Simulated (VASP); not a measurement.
Input:

```xyz
2
Lattice="3.5808 -1.9098 -0.0027 3.5808 1.9098 -0.0027 2.6443 0.0000 3.1581" Properties=species:S:1:pos:R:3 pbc="T T T"
As     2.2268     0.0000     0.7159
As     7.5792     0.0000     2.4368
```

These are PBE GGA, VASP's PBE PAW potentials (set 64) (plane waves; VASP) values and carry that method's errors. Run with 480 eV cut-off, 10×10×10 Γ-centred mesh, first-order Methfessel-Paxton smearing of 0.10 eV, potentials As.

Problem. What does the run give for the energy per atom (σ→0), pressure, largest force, band gap (on the k-mesh) with the smallest direct gap where there is one?

Solution. 
```yaml
band gap (on the k-mesh): none (metal, semimetal or under 0.01 eV)
energy per atom (σ→0): -4.662 eV/atom
pressure: 2.53 GPa
largest_force: 0.378 eV/Å
```

Only differences to runs with the same potentials and settings are physical.

The compound is As in the a7 structure. This cell was strained or had an atom moved on purpose.
